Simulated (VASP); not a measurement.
VASP ran on this input.

### KPOINTS
```
Automatic mesh
0
Gamma
9 9 9
0 0 0
```

File POSCAR:
```
Cr
1
    2.9376000000     0.0000000000     0.0000000000
    0.0000000000     2.9376000000     0.0000000000
    0.0000000000     0.0000000000     2.9376000000
Cr
3
Direct
  0.0000000000   0.0000000000   0.0000000000
  0.5000000000   0.5000000000   0.5000000000
  0.5000000000   0.5000000000   0.5000000000
```

INCAR:
```
SYSTEM = Cr
PREC = Accurate
ENCUT = 400
EDIFF = 1E-6
NELM = 40
ALGO = Normal
LREAL = .FALSE.
LASPH = .TRUE.
ISMEAR = 1
SIGMA = 0.1
GGA = PE
LMAXMIX = 4
ISPIN = 2
LORBIT = 10
LWAVE = .FALSE.
LCHARG = .FALSE.
ISIF = 2
```

POTCAR, in this order: Cr_pv (PBE.64 set). Program: vasp_std.

Q: Does this input run properly? What does VASP do?

A: There is a fault: one atom is typed twice, on or next to the same site. The run ends without an error.

standard output:
```
...

 -----------------------------------------------------------------------------
|                                                                             |
|           W    W    AA    RRRRR   N    N  II  N    N   GGGG   !!!           |
|           W    W   A  A   R    R  NN   N  II  NN   N  G    G  !!!           |
|           W    W  A    A  R    R  N N  N  II  N N  N  G       !!!           |
|           W WW W  AAAAAA  RRRRR   N  N N  II  N  N N  G  GGG   !            |
|           WW  WW  A    A  R   R   N   NN  II  N   NN  G    G                |
|           W    W  A    A  R    R  N    N  II  N    N   GGGG   !!!           |
|                                                                             |
|     You requested a magnetic or noncollinear calculation, but did not       |
|     specify the initial magnetic moment with the MAGMOM tag. Note that      |
|     a default of 1 will be used for all atoms. This ferromagnetic setup     |
|     may break the symmetry of the crystal, in particular it may rule        |
|     out finding an antiferromagnetic solution. Thence, we recommend         |
|     setting the initial magnetic moment manually or verifying carefully     |
|     that this magnetic setup is desired.                                    |
|                                                                             |
 -----------------------------------------------------------------------------

 Reading from existing POTCAR
 LDA part: xc-table for (Slater+PW92), standard interpolation

 -----------------------------------------------------------------------------
|                                                                             |
|           W    W    AA    RRRRR   N    N  II  N    N   GGGG   !!!           |
|           W    W   A  A   R    R  NN   N  II  NN   N  G    G  !!!           |
|           W    W  A    A  R    R  N N  N  II  N N  N  G       !!!           |
|           W WW W  AAAAAA  RRRRR   N  N N  II  N  N N  G  GGG   !            |
|           WW  WW  A    A  R   R   N   NN  II  N   NN  G    G                |
|           W    W  A    A  R    R  N    N  II  N    N   GGGG   !!!           |
|                                                                             |
|     The distance between some ions is very small. Please check the          |
|     nearest-neighbor list in the OUTCAR file.                               |
|     I HOPE YOU KNOW WHAT YOU ARE DOING!                                     |
|                                                                             |
 -----------------------------------------------------------------------------

 POSCAR, INCAR and KPOINTS ok, starting setup
 WAVECAR not read
 entering main loop
       N       E                     dE             d eps       ncg     rms          rms(c)
DAV:   1    -0.158439739883E+04   -0.15844E+04   -0.21105E+04  3736   0.271E+03
DAV:   2    -0.202317863700E+04   -0.43878E+03   -0.42870E+03  3376   0.699E+02
DAV:   3    -0.205305832762E+04   -0.29880E+02   -0.29726E+02  3976   0.179E+02
DAV:   4    -0.205378224997E+04   -0.72392E+00   -0.72243E+00  4200   0.284E+01
DAV:   5    -0.205380937614E+04   -0.27126E-01   -0.27036E-01  4328   0.522E+00    0.812E+02
DAV:   6    -0.204392656827E+04    0.98828E+01   -0.14762E+01  3912   0.360E+01    0.481E+02
DAV:   7    -0.204267719066E+04    0.12494E+01   -0.47845E+01  3664   0.791E+01    0.622E+01
DAV:   8    -0.203844230054E+04    0.42349E+01   -0.33450E+01  3560   0.487E+01    0.189E+01
DAV:   9    -0.203848325819E+04   -0.40958E-01   -0.92453E-01  4168   0.575E+00    0.131E+01
DAV:  10    -0.203840101946E+04    0.82239E-01   -0.36975E-01  3520   0.528E+00    0.397E+00
DAV:  11    -0.203839927883E+04    0.17406E-02   -0.22764E-02  4248   0.157E+00    0.177E+00
DAV:  12    -0.203839747071E+04    0.18081E-02   -0.16321E-02  3672   0.145E+00    0.683E-01
DAV:  13    -0.203839742343E+04    0.47280E-04   -0.10590E-03  3960   0.464E-01    0.316E-01
DAV:  14    -0.203839740605E+04    0.17381E-04   -0.11086E-04  4616   0.100E-01    0.970E-02
DAV:  15    -0.203839740409E+04    0.19632E-05   -0.49811E-06  3280   0.237E-02    0.457E-02
DAV:  16    -0.203839740281E+04    0.12787E-05   -0.18745E-06  3232   0.156E-02    0.235E-02
DAV:  17    -0.203839740271E+04    0.10431E-06   -0.58311E-07  2152   0.696E-03
   1 F= -.20383974E+04 E0= -.20383975E+04  d E =0.162687E-03  mag=     0.0000
```

**OUTCAR**
```
------------------------ aborting loop because EDIFF is reached ----------------------------------------
  FORCE on cell =-STRESS in cart. coord.  units (eV):
  Direction    XX          YY          ZZ          XY          YZ          ZX
  --------------------------------------------------------------------------------------
  Total       27.3971078     27.3971078     27.3971078     -0.0000000     -0.0000000     -0.0000000
  in kB     1731.5591162   1731.5591162   1731.5591162     -0.0000000     -0.0000000     -0.0000000
  external PRESSURE =    1731.5591162 kB  Pullay stress =       0.0000000 kB
  volume of cell :       25.35
      direct lattice vectors                 reciprocal lattice vectors
     2.937600000  0.000000000  0.000000000     0.340413943  0.000000000  0.000000000
     0.000000000  2.937600000  0.000000000     0.000000000  0.340413943  0.000000000
     0.000000000  0.000000000  2.937600000     0.000000000  0.000000000  0.340413943
 POSITION                                       TOTAL-FORCE (eV/Angst)
 -----------------------------------------------------------------------------------
      0.00000      0.00000      0.00000         0.000000      0.000000      0.000000
      1.46880      1.46880      1.46880         0.000000      0.000000      0.000000
      1.46880      1.46880      1.46880         0.000000      0.000000      0.000000
 -----------------------------------------------------------------------------------
    total drift:                               -0.000000      0.000000      0.000000
  FREE ENERGIE OF THE ION-ELECTRON SYSTEM (eV)
  ---------------------------------------------------
  free  energy   TOTEN  =     -2038.3974027068 eV

  energy  without entropy=    -2038.3975653933  energy(sigma->0) =    -2038.39745694

 total charge

# of ion       s       p       d       tot
------------------------------------------
    1        0.431   6.572   5.195  12.199
    2       17.748   5.071   6.547  29.367
    3       17.748   5.071   6.547  29.367
--------------------------------------------------
tot         35.928  16.715  18.289  70.932

 magnetization (x)

# of ion       s       p       d       tot
------------------------------------------
    1        0.000  -0.000  -0.000  -0.000
    2       -0.000   0.000  -0.000  -0.000
    3       -0.000   0.000  -0.000  -0.000
--------------------------------------------------
tot         -0.000   0.000  -0.000  -0.000
```
(Selected blocks of OUTCAR.)

To mend it, set MAGMOM = 1.5 -1.5, correct POSCAR.
File POSCAR:
```
Cr
1
    2.9376000000     0.0000000000     0.0000000000
    0.0000000000     2.9376000000     0.0000000000
    0.0000000000     0.0000000000     2.9376000000
Cr
2
Direct
  0.0000000000   0.0000000000   0.0000000000
  0.5000000000   0.5000000000   0.5000000000
```
The mended run (PBE GGA, plane waves, VASP's PBE PAW potentials (set 64)) converges, and its OSZICAR ends with
```
   1 F= -.18988060E+02 E0= -.18987940E+02  d E =-.359033E-03  mag=     0.0000
```

The compound is Cr in the bcc, AFM order structure. The cell was not relaxed at this level.
